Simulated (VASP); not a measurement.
**Molecules on rock-salt MgO(001)**

Do small molecules bind whole or split on this face, and how strongly? Model: rock-salt MgO(001), 2 x 2, four layers.

Main program and level: VASP 6.6.1; PBE with D3(BJ); plane waves and PAW (Mg, O), in the first sound run; inputs show where later runs differ.

### 1. The structure

The cell holds 32 atoms: 16 Mg and 16 O. Cell: a = 5.996 Å, b = 5.996 Å, c = 20.360 Å, α = 90.0°, β = 90.0°, γ = 90.0°. It derives from MgO. Vacuum lies along c.

### 2. Relax the state, PBE

State “clean”: the free atoms relax, with the lowest layers held.

Level: PBE with D3(BJ); plane waves and PAW (Mg, O).

INCAR reads:

```
SYSTEM = MgO
PREC = Normal
ENCUT = 400
EDIFF = 1E-05
NELM = 120
ISMEAR = 0
SIGMA = 0.05
LREAL = Auto
ALGO = Fast
GGA = PE
IVDW = 12
NBANDS = 88
LASPH = .TRUE.
LORBIT = 11
LWAVE = .FALSE.
LCHARG = .FALSE.
NCORE = 4
IBRION = 2
NSW = 90
ISIF = 2
EDIFFG = -0.04
POTIM = 0.4
MAXMIX = 40
IDIPOL = 3
LDIPOL = .TRUE.
DIPOL = 0.5 0.5 0.5
ISYM = 0
```

POSCAR reads:

```
MgO
1.0
    5.9962655040      0.0000000000      0.0000000000
    0.0000000000      5.9962655040      0.0000000000
    0.0000000000      0.0000000000     20.3600000000
Mg O
16 16
Selective dynamics
Direct
    0.0000000000      0.0000000000      0.3438113950  F F F
    0.0000000000      0.0000000000      0.5520628680  T T T
    0.0000000000      0.5000000000      0.3438113950  F F F
    0.0000000000      0.5000000000      0.5520628680  T T T
    0.5000000000      0.0000000000      0.3438113950  F F F
    0.5000000000      0.0000000000      0.5520628680  T T T
    0.5000000000      0.5000000000      0.3438113950  F F F
    0.5000000000      0.5000000000      0.5520628680  T T T
    0.2500000000      0.2500000000      0.4479371320  F F F
    0.2500000000      0.2500000000      0.6561886050  T T T
    0.2500000000      0.7500000000      0.4479371320  F F F
    0.2500000000      0.7500000000      0.6561886050  T T T
    0.7500000000      0.2500000000      0.4479371320  F F F
    0.7500000000      0.2500000000      0.6561886050  T T T
    0.7500000000      0.7500000000      0.4479371320  F F F
    0.7500000000      0.7500000000      0.6561886050  T T T
    0.2500000000      0.2500000000      0.3438113950  F F F
    0.2500000000      0.2500000000      0.5520628680  T T T
    0.2500000000      0.7500000000      0.3438113950  F F F
    0.2500000000      0.7500000000      0.5520628680  T T T
    0.7500000000      0.2500000000      0.3438113950  F F F
    0.7500000000      0.2500000000      0.5520628680  T T T
    0.7500000000      0.7500000000      0.3438113950  F F F
    0.7500000000      0.7500000000      0.5520628680  T T T
    0.0000000000      0.0000000000      0.4479371320  F F F
    0.0000000000      0.0000000000      0.6561886050  T T T
    0.0000000000      0.5000000000      0.4479371320  F F F
    0.0000000000      0.5000000000      0.6561886050  T T T
    0.5000000000      0.0000000000      0.4479371320  F F F
    0.5000000000      0.0000000000      0.6561886050  T T T
    0.5000000000      0.5000000000      0.4479371320  F F F
    0.5000000000      0.5000000000      0.6561886050  T T T
```

KPOINTS reads:

```
Automatic mesh
0
Monkhorst-Pack
2 2 1
0 0 0
```

Potentials, in the order of the species: Mg and O (PBE family, release 64).

Launch:

```
$ mpirun -np 4 vasp_std
```

The log of the run:

```text
[banner, memory and clock lines left out]
running    4 mpi-ranks, on    1 nodes
[...]
LDA part: xc-table for (Slater+PW92), standard interpolation
 POSCAR, INCAR and KPOINTS ok, starting setup
[...]
entering main loop
       N       E                     dE             d eps       ncg     rms          rms(c)
DAV:   1     0.975937535803E+03    0.97594E+03   -0.47513E+04   368   0.972E+02
DAV:   2    -0.543897862847E+02   -0.10303E+04   -0.99011E+03   480   0.271E+02
DAV:   3    -0.213888204711E+03   -0.15950E+03   -0.15832E+03   432   0.113E+02
DAV:   4    -0.217690752516E+03   -0.38025E+01   -0.37928E+01   432   0.204E+01
[...]
RMM:  19    -0.186903913693E+03   -0.11343E-03   -0.46744E-05   282   0.107E-02    0.549E-03
RMM:  20    -0.186903930229E+03   -0.16536E-04   -0.77891E-06   226   0.656E-03    0.706E-04
RMM:  21    -0.186903934872E+03   -0.46425E-05   -0.17907E-06   157   0.287E-03
   1 F= -.19380809E+03 E0= -.19380809E+03  d E =-.193808E+03
[... from here on, the cycles between the ionic steps are left out ...]
   2 F= -.19385578E+03 E0= -.19385578E+03  d E =-.476967E-01
   3 F= -.19385926E+03 E0= -.19385926E+03  d E =-.511718E-01
   4 F= -.19386264E+03 E0= -.19386264E+03  d E =-.338284E-02
   5 F= -.19386283E+03 E0= -.19386283E+03  d E =-.356876E-02
   6 F= -.19386425E+03 E0= -.19386425E+03  d E =-.142193E-02
   7 F= -.19386776E+03 E0= -.19386776E+03  d E =-.493221E-02
   8 F= -.19387115E+03 E0= -.19387115E+03  d E =-.831874E-02
[...]
reached required accuracy - stopping structural energy minimisation
```

Elapsed: 94 s, on 4 MPI ranks of AMD EPYC 7R43, shared host; peak memory 0.74 GiB; 6.2 min of CPU time.

The logs omit lines about the potential files and the build; timing stands in the text.

Parts of OUTCAR (step 2):

```text
 Edisp (eV)   -6.92471

 Edisp (eV)   -6.93770

  Total     -29.98096   -29.98098   -10.91871    -0.00007     0.00000    -0.00003
  in kB     -65.61703   -65.61709   -23.89694    -0.00015     0.00000    -0.00007
  external pressure =      -51.71 kB  Pullay stress =        0.00 kB

 POSITION                                       TOTAL-FORCE (eV/Angst)
 -----------------------------------------------------------------------------------
      0.00000      0.00000      7.00000         0.000002      0.000000      0.546119
      5.99626      5.99626     11.22322         0.000123      0.000031     -0.001512
      0.00000      2.99813      7.00000         0.000003     -0.000000      0.546139
      5.99626      2.99813     11.22322         0.000138     -0.000006     -0.001627
      2.99813      0.00000      7.00000         0.000000     -0.000000      0.546125
      2.99814      5.99626     11.22322        -0.000134      0.000021     -0.001611
      2.99813      2.99813      7.00000        -0.000000      0.000001      0.546142
      2.99814      2.99813     11.22323        -0.000136      0.000004     -0.001692
      1.49907      1.49907      9.12000         0.000010      0.000035     -0.044434
      1.49907      1.49907     13.30134        -0.000078     -0.000050      0.012877
      1.49907      4.49720      9.12000         0.000011     -0.000037     -0.044440
      1.49907      4.49719     13.30134        -0.000065      0.000078      0.012881
      4.49720      1.49907      9.12000        -0.000009      0.000042     -0.044502
      4.49719      1.49907     13.30134         0.000108     -0.000052      0.012926
[...]
-----------------------------------------------------------------------------------
    total drift:                               -0.000034     -0.000003     -0.037654

  FREE ENERGIE OF THE ION-ELECTRON SYSTEM (eV)
  ---------------------------------------------------
  free  energy   TOTEN  =      -193.8711460305 eV

  energy  without entropy=     -193.8711460305  energy(sigma->0) =     -193.87114603

 reached required accuracy - stopping structural energy minimisation

[... 3 further parts left out ...]
[key lines of the parts left out:]
E-fermi :  -1.5420
```

Read from the output:

```
energy(sigma→0) of the program : -193.8711 eV
ionic steps                    : 8
```

### 3. Potential of the state, PBE

State “clean”: a tighter run that also writes the potential.

Level: PBE with D3(BJ); plane waves and PAW (Mg, O).

INCAR reads:

```
SYSTEM = MgO
PREC = Normal
ENCUT = 400
EDIFF = 1E-06
NELM = 120
ISMEAR = 0
SIGMA = 0.05
LREAL = Auto
ALGO = Fast
GGA = PE
IVDW = 12
NBANDS = 88
LASPH = .TRUE.
LORBIT = 11
LWAVE = .FALSE.
LCHARG = .TRUE.
NCORE = 4
IDIPOL = 3
LDIPOL = .TRUE.
DIPOL = 0.5 0.5 0.499
LVHAR = .TRUE.
LVACPOTAV = .TRUE.
NEDOS = 1500
```

POSCAR reads:

```
MgO
1.0
    5.9962655040      0.0000000000      0.0000000000
    0.0000000000      5.9962655040      0.0000000000
    0.0000000000      0.0000000000     20.3600000000
Mg O
16 16
Selective dynamics
Direct
    0.0000000000      0.0000000000      0.3438113950  F F F
    0.9999991767      0.9999995778      0.5512385215  T T T
    0.0000000000      0.5000000000      0.3438113950  F F F
    0.9999989119      0.4999999805      0.5512386097  T T T
    0.5000000000      0.0000000000      0.3438113950  F F F
    0.5000009670      0.9999998077      0.5512385779  T T T
    0.5000000000      0.5000000000      0.3438113950  F F F
    0.5000008710      0.4999999239      0.5512390103  T T T
    0.2500000000      0.2500000000      0.4479371320  F F F
    0.2500006212      0.2500004518      0.6533075625  T T T
    0.2500000000      0.7500000000      0.4479371320  F F F
    0.2500004970      0.7499991079      0.6533076812  T T T
    0.7500000000      0.2500000000      0.4479371320  F F F
    0.7499990232      0.2500005078      0.6533076633  T T T
    0.7500000000      0.7500000000      0.4479371320  F F F
    0.7499990389      0.7499990271      0.6533073627  T T T
    0.2500000000      0.2500000000      0.3438113950  F F F
    0.2499995305      0.2500010282      0.5508342662  T T T
    0.2500000000      0.7500000000      0.3438113950  F F F
    0.2499997994      0.7499987080      0.5508344186  T T T
    0.7500000000      0.2500000000      0.3438113950  F F F
    0.7500000684      0.2500021254      0.5508342224  T T T
    0.7500000000      0.7500000000      0.3438113950  F F F
    0.7499999301      0.7499990352      0.5508344640  T T T
    0.0000000000      0.0000000000      0.4479371320  F F F
    0.0000009822      0.9999994609      0.6559608620  T T T
    0.0000000000      0.5000000000      0.4479371320  F F F
    0.0000004795      0.5000003092      0.6559601638  T T T
    0.5000000000      0.0000000000      0.4479371320  F F F
    0.5000001646      0.0000007021      0.6559602944  T T T
    0.5000000000      0.5000000000      0.4479371320  F F F
    0.4999996579      0.5000006268      0.6559618765  T T T
```

KPOINTS is that of step 2.

Launch:

```
$ mpirun -np 4 vasp_std
```

The log of the run:

```text
[... set-up lines as in an earlier step ...]
 entering main loop
       N       E                     dE             d eps       ncg     rms          rms(c)
DAV:   1     0.985960830034E+03    0.98596E+03   -0.48071E+04   184   0.977E+02
DAV:   2    -0.524746846885E+02   -0.10384E+04   -0.10019E+04   240   0.272E+02
DAV:   3    -0.213361217192E+03   -0.16089E+03   -0.15967E+03   216   0.114E+02
DAV:   4    -0.217348888437E+03   -0.39877E+01   -0.39747E+01   216   0.208E+01
[...]
RMM:  21    -0.186933436963E+03   -0.18927E-04   -0.45541E-06   189   0.451E-03    0.643E-04
RMM:  22    -0.186933439719E+03   -0.27568E-05   -0.10947E-06   164   0.221E-03    0.117E-03
RMM:  23    -0.186933440139E+03   -0.41960E-06   -0.41938E-07   159   0.156E-03
 -----------------------------------------------------------------------------
|                                                                             |
|           W    W    AA    RRRRR   N    N  II  N    N   GGGG   !!!           |
|           W    W   A  A   R    R  NN   N  II  NN   N  G    G  !!!           |
|           W    W  A    A  R    R  N N  N  II  N N  N  G       !!!           |
|           W WW W  AAAAAA  RRRRR   N  N N  II  N  N N  G  GGG   !            |
|           WW  WW  A    A  R   R   N   NN  II  N   NN  G    G                |
|           W    W  A    A  R    R  N    N  II  N    N   GGGG   !!!           |
|                                                                             |
|     Did not find any points to average over, which means that no vacuum     |
|     field-free region was found. Please increase the size of  your cell     |
|     in the dimension of the dipole correction to obtain accurate            |
|     workfunction values.                                                    |
|                                                                             |
 -----------------------------------------------------------------------------

   1 F= -.19387114E+03 E0= -.19387114E+03  d E =-.114248E-10
```

It took 27 s on 4 MPI ranks; peak memory 0.66 GiB.

Parts of OUTCAR (step 3):

```text
  LATTYP: Found a simple tetragonal cell.
 ALAT       =     5.9962655040
 C/A-ratio  =     3.3954467137

 Subroutine GETGRP returns: Found  8 space group operations
 (whereof  8 operations were pure point group operations)

The static configuration has the point symmetry C_4v.

 Found      1 irreducible k-points:

   k-points           NKPTS =      1   k-points in BZ     NKDIM =      1   number of bands    NBANDS=     88

   dimension x,y,z NGX =    30 NGY =   30 NGZ =  100
   dimension x,y,z NGXF=    60 NGYF=   60 NGZF=  200

   ENCUT  =  400.0 eV  29.40 Ry    5.42 a.u.   9.78  9.78 33.20*2*pi/ulx,y,z

   NELECT =     128.0000    total number of electrons

 dipolmoment           0.000000      0.000000      0.094922 electrons x Angstroem

 E-fermi :  -1.5594

 k-point     1 :       0.2500    0.2500    0.0000
  band No.  band energies     occupation
    ...
     60      -2.1068      2.00000
     61      -2.0265      2.00000
     62      -2.0265      2.00000
     63      -1.9524      2.00000
     64      -1.7919      2.00000
     65       2.2874      0.00000
     66       2.7610      0.00000
     67       3.9182      0.00000
     68       4.0348      0.00000
     69       4.0348      0.00000
    ...

 Edisp (eV)   -6.93770

  Total     -29.98399   -29.98399   -10.91945     0.00000     0.00000     0.00000
  in kB     -65.62366   -65.62366   -23.89857     0.00000     0.00000     0.00000
  external pressure =      -51.72 kB  Pullay stress =        0.00 kB

 POSITION                                       TOTAL-FORCE (eV/Angst)
 -----------------------------------------------------------------------------------
      0.00000      0.00000      7.00000        -0.000000      0.000000      0.545383
      5.99626      5.99626     11.22322        -0.000000      0.000000     -0.005855
      0.00000      2.99813      7.00000        -0.000000      0.000000      0.545383
      5.99626      2.99813     11.22322        -0.000000      0.000000     -0.005855
      2.99813      0.00000      7.00000        -0.000000      0.000000      0.545383
      2.99814      5.99626     11.22322        -0.000000      0.000000     -0.005855
      2.99813      2.99813      7.00000        -0.000000      0.000000      0.545383
      2.99814      2.99813     11.22323        -0.000000      0.000000     -0.005855
      1.49907      1.49907      9.12000        -0.000000      0.000000     -0.046991
      1.49907      1.49907     13.30134        -0.000000      0.000000      0.009095
      1.49907      4.49720      9.12000        -0.000000      0.000000     -0.046991
      1.49907      4.49719     13.30134        -0.000000      0.000000      0.009095
      4.49720      1.49907      9.12000        -0.000000      0.000000     -0.046991
      4.49719      1.49907     13.30134        -0.000000      0.000000      0.009095
      4.49720      4.49720      9.12000        -0.000000      0.000000     -0.046991
      4.49719      4.49719     13.30134        -0.000000      0.000000      0.009095
      1.49907      1.49907      7.00000        -0.000000      0.000000     -0.428993
      1.49906      1.49907     11.21499         0.000000      0.000000      0.011024
      1.49907      4.49720      7.00000        -0.000000      0.000000     -0.428993
      1.49907      4.49719     11.21499         0.000000      0.000000      0.011024
      4.49720      1.49907      7.00000        -0.000000      0.000000     -0.428993
      4.49720      1.49908     11.21498         0.000000      0.000000      0.011024
      4.49720      4.49720      7.00000        -0.000000      0.000000     -0.428993
      4.49720      4.49719     11.21499         0.000000      0.000000      0.011024
      0.00000      0.00000      9.12000        -0.000000      0.000000     -0.053965
      0.00001      5.99626     13.35536        -0.000000     -0.000000     -0.029697
      0.00000      2.99813      9.12000        -0.000000      0.000000     -0.053965
      0.00000      2.99813     13.35535         0.000000     -0.000000     -0.029697
      2.99813      0.00000      9.12000        -0.000000      0.000000     -0.053965
      2.99813      0.00000     13.35535        -0.000000      0.000000     -0.029697
      2.99813      2.99813      9.12000        -0.000000      0.000000     -0.053965
      2.99813      2.99814     13.35538         0.000000     -0.000000     -0.029697
 -----------------------------------------------------------------------------------
    total drift:                               -0.004901     -0.015384     -0.011746

  FREE ENERGIE OF THE ION-ELECTRON SYSTEM (eV)
  ---------------------------------------------------
  free  energy   TOTEN  =      -193.8711438582 eV

  energy  without entropy=     -193.8711438581  energy(sigma->0) =     -193.87114386

 vacuum level on the upper side and lower side of the slab         3.601         3.121

 total charge
# of ion       s       p       d       tot
------------------------------------------
    1        0.142   0.152   0.063   0.357
    2        0.148   0.175   0.076   0.399
    3        0.142   0.152   0.063   0.357
    4        0.148   0.175   0.076   0.399
    5        0.142   0.152   0.063   0.357
    6        0.148   0.175   0.076   0.399
    7        0.142   0.152   0.063   0.357
    8        0.148   0.175   0.076   0.399
    9        0.147   0.175   0.077   0.399
   10        0.143   0.155   0.065   0.363
   11        0.147   0.175   0.077   0.399
   12        0.143   0.155   0.065   0.363
   13        0.147   0.175   0.077   0.399
   14        0.143   0.155   0.065   0.363
   15        0.147   0.175   0.077   0.399
   16        0.143   0.155   0.065   0.363
   17        1.569   3.510   0.000   5.079
   18        1.569   3.568   0.000   5.136
   19        1.569   3.510   0.000   5.079
   20        1.569   3.568   0.000   5.136
   21        1.569   3.510   0.000   5.079
   22        1.569   3.568   0.000   5.136
   23        1.569   3.510   0.000   5.079
   24        1.569   3.568   0.000   5.136
   25        1.568   3.564   0.000   5.132
   26        1.569   3.509   0.000   5.078
   27        1.568   3.564   0.000   5.132
   28        1.569   3.509   0.000   5.078
   29        1.568   3.564   0.000   5.132
   30        1.569   3.509   0.000   5.078
   31        1.568   3.564   0.000   5.132
   32        1.569   3.509   0.000   5.078
--------------------------------------------------
tot         27.418  59.236   1.121  87.775

[... 1 part as in an earlier step ...]

[... 3 further parts left out ...]
```

Read from the output:

| Item | Value |
| --- | --- |
| energy(sigma→0) of the program | -193.8711 eV |

[end of part 1 of 3]

[Lines on the potential files, build, host, timing and source positions are cut from VASP's logs without a mark.]

[Logs are printed without paths, hosts, clocks, repeated set-up lines and the standing remarks that a program may print on its own settings, such as how far it seeks lower states.]

[Hosts, paths, dates, database ids (printed as entryN), source tags and the programs' standing remarks are cut or masked in the printed files.]

[In band tables of VASP the shares of atoms and orbitals are scaled to a sum of 1 inside the atoms' spheres.]
